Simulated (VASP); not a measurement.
All values below come from LDA (Ceperley-Alder, Perdew-Zunger), VASP's LDA PAW potentials (set 64) (plane waves; VASP).

Gaps are without spin-orbit coupling.

### Question
Order these relaxed crystals by band gap, smallest first: CsI, Pm-3m (221); CaF2, Fm-3m (225); LiI, Fm-3m (225); BaF2, Fm-3m (225).

### Answer
CsI, Pm-3m (221) (3.78 eV), LiI, Fm-3m (225) (4.28 eV), BaF2, Fm-3m (225) (6.60 eV), CaF2, Fm-3m (225) (7.31 eV)
